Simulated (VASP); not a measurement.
# Hf2As (Fm-3m) in VASP: a series of runs

Hf2As is run at these levels: PBE; tasks: relaxation of cell and atoms, single point.

Everything below comes from runs of VASP 6.6.1. Logs are shortened: lines on timing, memory, paths and dates and some standing lists are left out, and cuts for length are marked.

### Step 1. The cell of the first run

It takes space group Fm-3m (No. 225, cubic). Conventional cell: a = 6.236 Å, b = 6.236 Å, c = 6.236 Å, α = 90.00°, β = 90.00°, γ = 90.00°. Within 3.6 Å of Hf (site symmetry -43m) lie 4 As at 2.70 Å and 6 Hf at 3.12 Å. As (site symmetry m-3m) has 8 Hf at 2.70 Å within 3.6 Å.

The cell was generated, and may not be a known phase.

### Step 2. Relaxation of cell and atoms, PBE

INCAR reads:

```
PREC = Accurate
ENCUT = 500
EDIFF = 1E-7
ISMEAR = 0
SIGMA = 0.1
LREAL = F
LASPH = T
NELM = 120
ALGO = Normal
ISIF = 3
LWAVE = F
LCHARG = F
GGA = PE
IBRION = 2
NSW = 90
EDIFFG = -0.04
GGA_COMPAT = F
NELMIN = 4
```

KPOINTS reads:

```
regular mesh
0
Gamma
  6 6 6
```

POSCAR reads:

```
Hf2As
1.0
    0.0000000000      3.1179796400      3.1179796400
    3.1179796400      0.0000000000      3.1179796400
    3.1179796400      3.1179796400      0.0000000000
Hf As
2 1
Direct
    0.2500000000      0.2500000000      0.2500000000
    0.7500000000      0.7500000000      0.7500000000
    0.0000000000      0.0000000000      0.0000000000
```

Potentials or basis: VASP PAW PBE potentials, release 64 (Hf_pv, As).

Started as:

```console
$ cat potpaw_PBE.64/Hf_pv/POTCAR potpaw_PBE.64/As/POTCAR > POTCAR
$ mpirun -np 1 vasp_std > vasp.out
```

OUTCAR:

```text
PREC = Accurate
   ENCUT = 500
   EDIFF = 1E-7
   ISMEAR = 0
   LREAL = F
   LASPH = T
   NELM = 120
   ISIF = 3
   GGA = PE
   IBRION = 2
   NSW = 90
   EDIFFG = -0.04
   NELMIN = 4

 ion  position               nearest neighbor table
   1  0.250  0.250  0.250-   3 2.70   3 2.70   3 2.70   3 2.70   2 3.12   2 3.12   2 3.12   2 3.12
                             2 3.12   2 3.12
   2  0.750  0.750  0.750-   3 2.70   3 2.70   3 2.70   3 2.70   1 3.12   1 3.12   1 3.12   1 3.12
                             1 3.12   1 3.12
   3  0.000  0.000  0.000-   1 2.70   2 2.70   2 2.70   2 2.70   2 2.70   1 2.70   1 2.70   1 2.70

  LATTYP: Found a face centered cubic cell.
 ALAT       =     6.2359592800

  Lattice vectors:

 A1 = (   0.0000000000,   3.1179796400,   3.1179796400)
 A2 = (   3.1179796400,   0.0000000000,   3.1179796400)
 A3 = (   3.1179796400,   3.1179796400,   0.0000000000)

Analysis of symmetry for initial positions (statically):
=====================================================================
 Subroutine PRICEL returns:
 Original cell was already a primitive cell.

 Routine SETGRP: Setting up the symmetry group for a
 face centered cubic supercell.

 Subroutine GETGRP returns: Found 48 space group operations
 (whereof 48 operations were pure point group operations)
 out of a pool of 48 trial point group operations.

The static configuration has the point symmetry O_h .

Analysis of symmetry for dynamics (positions and initial velocities):
=====================================================================
 Subroutine PRICEL returns:
 Original cell was already a primitive cell.

 Routine SETGRP: Setting up the symmetry group for a
 face centered cubic supercell.

 Subroutine GETGRP returns: Found 48 space group operations
 (whereof 48 operations were pure point group operations)
 out of a pool of 48 trial point group operations.

The dynamic configuration has the point symmetry O_h .

 Subroutine INISYM returns: Found 48 space group operations
 (whereof 48 operations are pure point group operations),
 and found     1 'primitive' translations

----------------------------------------------------------------------------------------

                                     Primitive cell

  volume of cell :      60.6247

  direct lattice vectors                    reciprocal lattice vectors
     0.000000000  3.117979640  3.117979640    -0.160360252  0.160360252  0.160360252
     3.117979640  0.000000000  3.117979640     0.160360252 -0.160360252  0.160360252
     3.117979640  3.117979640  0.000000000     0.160360252  0.160360252 -0.160360252

  length of vectors
     4.409489094  4.409489094  4.409489094     0.277752104  0.277752104  0.277752104

  position of ions in fractional coordinates (direct lattice)
     0.250000000  0.250000000  0.250000000
     0.750000000  0.750000000  0.750000000
     0.000000000  0.000000000  0.000000000

  ion indices of the primitive-cell ions
   primitive index   ion index
                 1           1
                 2           2
                 3           3

----------------------------------------------------------------------------------------

 KPOINTS: regular mesh

Automatic generation of k-mesh.
 Grid dimensions read from file:
 generate k-points for:    6    6    6

 Generating k-lattice:

  Cartesian coordinates                     Fractional coordinates (reciprocal lattice)
    -0.026726709  0.026726709  0.026726709     0.166666667  0.000000000  0.000000000
     0.026726709 -0.026726709  0.026726709     0.000000000  0.166666667  0.000000000
     0.026726709  0.026726709 -0.026726709     0.000000000  0.000000000  0.166666667

  Length of vectors
     0.046292017  0.046292017  0.046292017

  Shift w.r.t. Gamma in fractional coordinates (k-lattice)
     0.000000000  0.000000000  0.000000000

 Subroutine IBZKPT returns following result:
 ===========================================

 Found     16 irreducible k-points:

 Following reciprocal coordinates:
            Coordinates               Weight
  0.000000  0.000000  0.000000      1.000000
  0.166667  0.000000  0.000000      8.000000
  0.333333  0.000000  0.000000      8.000000
  0.500000  0.000000  0.000000      4.000000
  0.166667  0.166667  0.000000      6.000000
  0.333333  0.166667  0.000000     24.000000
[... 8 lines left out ...]
 -0.333333  0.333333  0.166667     24.000000
 -0.333333  0.500000  0.166667     12.000000
   k-points           NKPTS =     16   k-points in BZ     NKDIM =     16   number of bands    NBANDS=     16
   number of dos      NEDOS =    301   number of ions     NIONS =      3
   total plane-waves  NPLWV =  32768
   dimension x,y,z NGX =    32 NGY =   32 NGZ =   32
   dimension x,y,z NGXF=    64 NGYF=   64 NGZF=   64
   ions per type =               2   1
   NGX,Y,Z   is equivalent  to a cutoff of  12.06, 12.06, 12.06 a.u.
   NGXF,Y,Z  is equivalent  to a cutoff of  24.13, 24.13, 24.13 a.u.
 SYSTEM =  unknown system
   PREC   = accura    normal or accurate (medium, high low for compatibility)
   ISTART =      0    job   : 0-new  1-cont  2-samecut
   ICHARG =      2    charge: 1-file 2-atom 10-const
   ISPIN  =      1    spin polarized calculation?
   LNONCOLLINEAR =      F non collinear calculations
   LSORBIT =      F    spin-orbit coupling
   LASPH  =      T    aspherical Exc in radial PAW
   ENCUT  =  500.0 eV  36.75 Ry    6.06 a.u.   8.04  8.04  8.04*2*pi/ulx,y,z
   NELM   =    120;   NELMIN=  4; NELMDL= -5     # of ELM steps
   EDIFF  = 0.1E-06   stopping-criterion for ELM
   LREAL  =      F    real-space projection
   EDIFFG = -.4E-01   stopping-criterion for IOM
   NSW    =     90    number of steps for IOM
   IBRION =      2    ionic relax: 0-MD 1-quasi-New 2-CG
   NFREE  =      1    steps in history (QN), initial steepest desc. (CG)
   ISIF   =      3    stress and relaxation
   ISYM   =      2    0-nonsym 1-usesym 2-fastsym
   POTIM  = 0.5000    time-step for ionic-motion
   TEBEG  =    0.0;   TEEND  =   0.0 temperature during run
   PSTRESS=    0.0 pullay stress
   NELECT =      25.0000    total number of electrons
   NUPDOWN=      -1.0000    fix difference up-down
   EMIN   =  10.00;   EMAX   =-10.00  energy-range for DOS
   EFERMI =   0.00;   METHOD = LEGACY
   ISMEAR =     0;   SIGMA  =   0.10  broadening in eV -4-tet -1-fermi 0-gaus
   EFERMI_NEDOS =   21; number of points for ismear=-14 and -15
   IALGO  =     38    algorithm
   IMIX   =      4    mixing-type and parameters
     AMIX     =   0.40;   BMIX     =  1.00
     AMIX_MAG =   1.60;   BMIX_MAG =  1.00
  volume/ion in A,a.u.               =      20.21       136.37
  Fermi-wavevector in a.u.,A,eV,Ry     =   1.218536  2.302698 20.202326  1.484829
  Thomas-Fermi vector in A             =   2.353819
   LORBIT       =      0    0 simple, 1 ext, 2 COOP (PROOUT), +10 PAW based schemes
   GGA     = PE    functional components
   LHFCALC =     F    Hartree Fock is set to
   AEXX    =    0.0000 exact exchange contribution
   IVDW    =     0    specifies the selected vdW correction
   LEPSILON=     F    determine dielectric tensor
   LRPA    =     F    only Hartree local field effects (RPA)
 conjugate gradient relaxation of ions
 non-spin polarized calculation
 Gauss-broadening in eV      SIGMA  =   0.10
  energy-cutoff  :      500.00
  volume of cell :       60.62
 maximum number of plane-waves:      1572
   NGX = 17   NGY = 17   NGZ = 17

--------------------------------------- Ionic step        1  -------------------------------------------

 number of electron      24.9999997 magnetization

 Free energy of the ion-electron system (eV)
  ---------------------------------------------------
  ext. energy  EPLUGINS =         0.00000000
  ---------------------------------------------------
  free energy    TOTEN  =       -25.39089620 eV

  energy without entropy =      -25.38019132  energy(sigma->0) =      -25.38554376

------------------------ aborting loop because EDIFF is reached ----------------------------------------

  FORCE on cell =-STRESS in cart. coord.  units (eV):
  Direction    XX          YY          ZZ          XY          YZ          ZX
  --------------------------------------------------------------------------------------
  -------------------------------------------------------------------------------------
  Total        2.2862031      2.2862031      2.2862031     -0.0000000      0.0000000     -0.0000000
  in kB       60.4192839     60.4192839     60.4192839     -0.0000000      0.0000000     -0.0000000
  external PRESSURE =      60.4192839 kB  Pullay stress =       0.0000000 kB

 VOLUME and BASIS-vectors are now :
 -----------------------------------------------------------------------------
  energy-cutoff  :      500.00
  volume of cell :       60.62
      direct lattice vectors                 reciprocal lattice vectors
     0.000000000  3.117979640  3.117979640    -0.160360252  0.160360252  0.160360252
     3.117979640  0.000000000  3.117979640     0.160360252 -0.160360252  0.160360252
     3.117979640  3.117979640  0.000000000     0.160360252  0.160360252 -0.160360252
[... 38 lines left out ...]
 POSITION                                       TOTAL-FORCE (eV/Angst)
 -----------------------------------------------------------------------------------
      1.61630      1.61630      1.61630         0.000000      0.000000      0.000000
      4.84891      4.84891      4.84891        -0.000000     -0.000000     -0.000000
      3.23261      3.23261      6.46522         0.000000     -0.000000      0.000000
 -----------------------------------------------------------------------------------
    total drift:                               -0.000000     -0.000000      0.000000

  FREE ENERGIE OF THE ION-ELECTRON SYSTEM (eV)
  ---------------------------------------------------
  free  energy   TOTEN  =       -25.3580165188 eV

  energy  without entropy=      -25.3414132813  energy(sigma->0) =      -25.34971490

--------------------------------------- Ionic step        3  -------------------------------------------

 number of electron      25.0000000 magnetization

 Free energy of the ion-electron system (eV)
  ---------------------------------------------------
  ext. energy  EPLUGINS =         0.00000000
  ---------------------------------------------------
  free energy    TOTEN  =       -25.44161360 eV

  energy without entropy =      -25.42839607  energy(sigma->0) =      -25.43500484

 E-fermi :   5.5095     XC(G=0): -10.9687

 val. band max:        5.3860898357   @ k =   0.5000   0.0000   0.0000
 cond. band min:       5.5264502577   @ k =   0.5000   0.1667   0.0000
 fundamental gap:      0.1403604220
 Fermi energy:         5.5095217097

 k-point     1 :       0.0000    0.0000    0.0000
  band No.  band energies     occupation
      1     -25.3424      2.00000
      2     -25.3424      2.00000
      3     -25.3424      2.00000
      4     -25.0085      2.00000
      5     -25.0085      2.00000
      6     -25.0085      2.00000
[... 8 lines left out ...]
     15       9.5525      0.00000
     16       9.5525      0.00000
[... 305 lines left out ...]
 POSITION                                       TOTAL-FORCE (eV/Angst)
 -----------------------------------------------------------------------------------
      1.58343      1.58343      1.58343        -0.000000     -0.000000     -0.000000
      4.75029      4.75029      4.75029        -0.000000      0.000000      0.000000
      0.00000      0.00000     -0.00000         0.000000      0.000000      0.000000
 -----------------------------------------------------------------------------------
    total drift:                               -0.000000     -0.000000      0.000000

  FREE ENERGIE OF THE ION-ELECTRON SYSTEM (eV)
  ---------------------------------------------------
  free  energy   TOTEN  =       -25.4416135987 eV

  energy  without entropy=      -25.4283960723  energy(sigma->0) =      -25.43500484

 reached required accuracy - stopping structural energy minimisation
```

Wall time 34 s (1 thread of Intel Xeon 8481C, shared host); peak memory 0.19 GiB.

Results:

| Quantity | Value |
| --- | --- |
| Free energy | -25.4416 eV |
| Relaxed volume | 21.17 Å³/atom |
| Relaxed cell | a = 4.479 Å, b = 4.479 Å, c = 4.479 Å, α = 60.00°, β = 60.00°, γ = 60.00° |
| Space group after relaxing (to 0.1 Å) | Fm-3m (No. 225) |
| Energy gained by relaxing | 16.9 meV/atom |
| Ionic steps | 3 |
| Pressure after relaxing | -0.1 GPa |
| Band gap on the k mesh | zero (an odd number of electrons rules out a gap without spin polarisation) |

Step by step:
```
step  energy change (eV)  largest force (eV/Å)  pressure (GPa)  volume (Å³)
   1              0.0000                0.0000            6.04        60.62
   2              0.0329                0.0000           -6.20        67.56
   3             -0.0507                0.0000           -0.10        63.52
```

Final structure:
```
CELL_PARAMETERS angstrom
0.00000 3.16686 3.16686
3.16686 0.00000 3.16686
3.16686 3.16686 0.00000
ATOMIC_POSITIONS crystal
Hf 0.25000 0.25000 0.25000
Hf 0.75000 0.75000 0.75000
As 0.00000 0.00000 0.00000
```

Levels at points of the mesh, in eV from the Fermi level:
```csv
k point,band 9,band 10,band 11,band 12,band 13,band 14,band 15,band 16
"(0.00, 0.00, 0.00)",-4.66,-4.66,-1.73,-1.73,-1.04,4.04,4.04,4.04
"(0.50, 0.00, 0.00)",-3.90,-3.90,-0.12,-0.12,0.14,0.40,1.45,1.45
"(0.50, 0.50, 0.00)",-3.25,-3.25,-2.14,-1.71,-0.76,2.03,2.03,2.17
```

Caveat: spin-orbit coupling is left out, which moves the levels of the heavy elements.

### Step 3. Single point, PBE

This run uses another cell than the first one, of 21.20 Å³/atom.

INCAR reads:

```
ALGO = Normal
EDIFF = 1E-6
ENCUT = 500
GGA = PE
GGA_COMPAT = False
ISIF = 2
ISMEAR = 0
LASPH = True
LCHARG = False
LREAL = False
LWAVE = False
NBANDS = 20
NELM = 120
PREC = Accurate
SIGMA = 0.1
```

KPOINTS reads:

```
k-points
0
Gamma
  6 6 6
```

POSCAR reads:

```
Hf2As
1.0
    0.0000000000      3.1682088553      3.1682088553
    3.1682088553      0.0000000000      3.1682088553
    3.1682088553      3.1682088553      0.0000000000
Hf As
2 1
Direct
    0.2500000000      0.2500000000      0.2500000000
    0.7500000000      0.7500000000      0.7500000000
    0.0000000000      0.0000000000      0.0000000000
```

Potentials or basis: VASP PAW PBE potentials, release 64 (Hf_pv, As).

Started as:

```console
$ cat potpaw_PBE.64/Hf_pv/POTCAR potpaw_PBE.64/As/POTCAR > POTCAR
$ mpirun -np 1 vasp_std > vasp.out
```

Run time: 20 s. Hardware: 1 thread of Intel Xeon 8481C, shared host; peak memory 0.2 GiB.

It converged, with:

* Free energy: -25.4421 eV
* Pressure: -0.2 GPa
* Band gap on the k mesh: zero (an odd number of electrons rules out a gap without spin polarisation)

Levels at points of the mesh, in eV from the Fermi level:
| k point | band 9 | band 10 | band 11 | band 12 | band 13 | band 14 | band 15 | band 16 |
| --- | --- | --- | --- | --- | --- | --- | --- | --- |
| (0.00, 0.00, 0.00) | -4.65 | -4.65 | -1.73 | -1.73 | -1.04 | 4.04 | 4.04 | 4.04 |
| (0.50, 0.00, 0.00) | -3.90 | -3.90 | -0.12 | -0.12 | 0.14 | 0.40 | 1.45 | 1.45 |
| (0.50, 0.50, 0.00) | -3.25 | -3.25 | -2.13 | -1.71 | -0.76 | 2.03 | 2.03 | 2.17 |

Caveat: spin-orbit coupling is left out, which moves the levels of the heavy elements.

The gap in the log of VASP goes by the Fermi energy; the results here count the filled bands.